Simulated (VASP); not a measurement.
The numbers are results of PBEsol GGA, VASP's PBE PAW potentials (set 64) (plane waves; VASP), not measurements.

VASP input:

### POSCAR
```
LiCl
1
    0.0000000000     2.6214000000     2.6214000000
    2.6214000000     0.0000000000     2.6214000000
    2.6214000000     2.6214000000     0.0000000000
Li Cl
1 1
Direct
  0.0000000000   0.0000000000   0.0000000000
  0.5000000000   0.5000000000   0.5000000000
```

File KPOINTS:
```
Automatic mesh
0
G
 8 8 8
0 0 0
```

### INCAR
```
! general
SYSTEM = LiCl
PREC   = Accurate
ENCUT  = 520
LREAL  = .False.
LASPH  = .True.

! electronic loop
EDIFF  = 1E-6
NELM   = 100
ALGO   = Normal

! smearing
ISMEAR = 0
SIGMA  = 0.05

! functional
GGA    = PS

! ions
ISIF   = 2

! output
LWAVE  = .False.
LCHARG = .False.
```

POTCAR, in this order: Li_sv Cl (PBE.64 set). Program: vasp_std.

What VASP printed:

File OUTCAR:
```
 ion  position               nearest neighbor table
   1  0.000  0.000  0.000-   2 2.62   2 2.62   2 2.62   2 2.62   2 2.62   2 2.62
   2  0.500  0.500  0.500-   1 2.62   1 2.62   1 2.62   1 2.62   1 2.62   1 2.62
  LATTYP: Found a face centered cubic cell.
 ALAT       =     5.2428000000
 Subroutine PRICEL returns:
 Original cell was already a primitive cell.
 Subroutine GETGRP returns: Found 48 space group operations
The static configuration has the point symmetry O_h .
The dynamic configuration has the point symmetry O_h .
 Subroutine INISYM returns: Found 48 space group operations
 Subroutine IBZKPT returns following result:
 Found     29 irreducible k-points:

 Following reciprocal coordinates:
            Coordinates               Weight
  0.000000  0.000000  0.000000      1.000000
  0.125000  0.000000  0.000000      8.000000
  0.250000  0.000000  0.000000      8.000000
  0.375000  0.000000  0.000000      8.000000
  0.500000  0.000000  0.000000      4.000000
  0.125000  0.125000  0.000000      6.000000
  0.250000  0.125000  0.000000     24.000000
  0.375000  0.125000  0.000000     24.000000
  0.500000  0.125000  0.000000     24.000000
 -0.375000  0.125000  0.000000     24.000000
 -0.250000  0.125000  0.000000     24.000000
 -0.125000  0.125000  0.000000     12.000000
  0.250000  0.250000  0.000000      6.000000
  0.375000  0.250000  0.000000     24.000000
  0.500000  0.250000  0.000000     24.000000
 -0.375000  0.250000  0.000000     24.000000
 -0.250000  0.250000  0.000000     12.000000
  0.375000  0.375000  0.000000      6.000000
  0.500000  0.375000  0.000000     24.000000
 -0.375000  0.375000  0.000000     12.000000
  0.500000  0.500000  0.000000      3.000000
  0.375000  0.250000  0.125000     24.000000
  0.500000  0.250000  0.125000     48.000000
 -0.375000  0.250000  0.125000     24.000000
  0.500000  0.375000  0.125000     24.000000
 -0.375000  0.375000  0.125000     48.000000
 -0.250000  0.375000  0.125000     24.000000
 -0.375000  0.500000  0.125000     12.000000
 -0.250000  0.500000  0.250000      6.000000
   k-points           NKPTS =     29   k-points in BZ     NKDIM =     29   number of bands    NBANDS=      9
   number of dos      NEDOS =    301   number of ions     NIONS =      2
   total plane-waves  NPLWV =  21952
   dimension x,y,z NGX =    28 NGY =   28 NGZ =   28
   dimension x,y,z NGXF=    56 NGYF=   56 NGZF=   56
   ions per type =               1   1
   PREC   = accura    normal or accurate (medium, high low for compatibility)
   ISTART =      0    job   : 0-new  1-cont  2-samecut
   ICHARG =      2    charge: 1-file 2-atom 10-const
   ISPIN  =      1    spin polarized calculation?
   LNONCOLLINEAR =      F non collinear calculations
   LSORBIT =      F    spin-orbit coupling
   INIWAV =      1    electr: 0-lowe 1-rand  2-diag
   ENCUT  =  520.0 eV  38.22 Ry    6.18 a.u.   6.89  6.89  6.89*2*pi/ulx,y,z
   NELM   =    100;   NELMIN=  2; NELMDL= -5     # of ELM steps
   EDIFF  = 0.1E-05   stopping-criterion for ELM
   LREAL  =      F    real-space projection
   NLSPLINE    = F    spline interpolate recip. space projectors
   LMAXMIX     =    2 max onsite mixed and CHGCAR
   VOSKOWN=      0    Vosko Wilk Nusair interpolation
   EDIFFG = 0.1E-04   stopping-criterion for IOM
   NSW    =      0    number of steps for IOM
   NBLOCK =      1;   KBLOCK =      1    inner block; outer block
   IBRION =     -1    ionic relax: 0-MD 1-quasi-New 2-CG
   NFREE  =      0    steps in history (QN), initial steepest desc. (CG)
   ISIF   =      2    stress and relaxation
   ISYM   =      2    0-nonsym 1-usesym 2-fastsym
   TEIN   =    0.0    initial temperature
   TEBEG  =    0.0;   TEEND  =   0.0 temperature during run
   SMASS  =  -3.00    Nose mass-parameter (am)
...
```

### OSZICAR
```
       N       E                     dE             d eps       ncg     rms          rms(c)
DAV:   1     0.400962047019E+02    0.40096E+02   -0.41234E+03   522   0.100E+03
DAV:   2    -0.571488139821E+01   -0.45811E+02   -0.44822E+02   698   0.161E+02
DAV:   3    -0.762990271798E+01   -0.19150E+01   -0.19132E+01   655   0.384E+01
DAV:   4    -0.766350933487E+01   -0.33607E-01   -0.33544E-01   787   0.531E+00
DAV:   5    -0.766499781130E+01   -0.14885E-02   -0.14876E-02   674   0.641E-01    0.221E+00
DAV:   6    -0.760211934471E+01    0.62878E-01   -0.14838E-01   604   0.216E+00    0.150E+00
DAV:   7    -0.760186412401E+01    0.25522E-03   -0.43822E-02   804   0.134E+00    0.752E-01
DAV:   8    -0.760441344881E+01   -0.25493E-02   -0.57052E-03   617   0.656E-01    0.114E-01
DAV:   9    -0.760441809810E+01   -0.46493E-05   -0.25029E-04   725   0.138E-01    0.421E-02
DAV:  10    -0.760445779454E+01   -0.39696E-04   -0.65866E-05   574   0.728E-02    0.256E-02
DAV:  11    -0.760446046510E+01   -0.26706E-05   -0.81400E-06   663   0.239E-02    0.495E-03
DAV:  12    -0.760446078298E+01   -0.31789E-06   -0.22819E-07   319   0.515E-03
   1 F= -.76044608E+01 E0= -.76044608E+01  d E =-.451425E-13
```

File OUTCAR:
```
------------------------ aborting loop because EDIFF is reached ----------------------------------------
  FORCE on cell =-STRESS in cart. coord.  units (eV):
  Direction    XX          YY          ZZ          XY          YZ          ZX
  --------------------------------------------------------------------------------------
  Total       -0.6675636     -0.6675636     -0.6675636      0.0000000     -0.0000000      0.0000000
  in kB      -29.6874808    -29.6874808    -29.6874808      0.0000000     -0.0000000      0.0000000
  external PRESSURE =     -29.6874808 kB  Pullay stress =       0.0000000 kB
  volume of cell :       36.03
      direct lattice vectors                 reciprocal lattice vectors
     0.000000000  2.621400000  2.621400000    -0.190737774  0.190737774  0.190737774
     2.621400000  0.000000000  2.621400000     0.190737774 -0.190737774  0.190737774
     2.621400000  2.621400000  0.000000000     0.190737774  0.190737774 -0.190737774
  FREE ENERGIE OF THE ION-ELECTRON SYSTEM (eV)
  ---------------------------------------------------
  free  energy   TOTEN  =        -7.6044607830 eV

  energy  without entropy=       -7.6044607830  energy(sigma->0) =       -7.60446078
```
(Selected blocks of OUTCAR.)

**OUTCAR**
```
 val. band max:        0.0632053513   @ k =   0.0000   0.0000   0.0000

 cond. band min:       5.8498155393   @ k =   0.0000   0.0000   0.0000


 Fermi energy:         0.3002164413

 k-point     1 :       0.0000    0.0000    0.0000
  band No.  band energies     occupation
      1     -42.8763      2.00000
      2     -13.1096      2.00000
      3       0.0632      2.00000
      4       0.0632      2.00000
      5       0.0632      2.00000
      6       5.8498      0.00000
      7      11.8125      0.00000
      8      11.8125      0.00000
      9      11.8125      0.00000

 k-point     2 :       0.1250    0.0000    0.0000
  band No.  band energies     occupation
      1     -42.8760      2.00000
      2     -13.0429      2.00000
      3      -0.4321      2.00000
      4       0.0258      2.00000
      5       0.0258      2.00000
      6       6.3142      0.00000
      7      10.9728      0.00000
      8      11.6777      0.00000
      9      11.6777      0.00000

 k-point     3 :       0.2500    0.0000    0.0000
  band No.  band energies     occupation
      1     -42.8753      2.00000
      2     -12.8740      2.00000
      3      -1.4143      2.00000
      4      -0.0601      2.00000
      5      -0.0601      2.00000
      6       6.8534      0.00000
      7      10.5629      0.00000
      8      10.5629      0.00000
      9      10.6143      0.00000

 k-point     4 :       0.3750    0.0000    0.0000
  band No.  band energies     occupation
      1     -42.8746      2.00000
      2     -12.6921      2.00000
      3      -2.2373      2.00000
      4      -0.1400      2.00000
      5      -0.1400      2.00000
      6       6.7104      0.00000
      7       9.7161      0.00000
      8       9.7161      0.00000
      9      11.5560      0.00000

 k-point     5 :       0.5000    0.0000    0.0000
  band No.  band energies     occupation
      1     -42.8744      2.00000
      2     -12.6125      2.00000
      3      -2.5510      2.00000
...
```

The compound is LiCl in the rock salt structure. The cell was not relaxed at this level. The run is one of a series of settings (GGA = PS against the base run), some of them coarse on purpose.
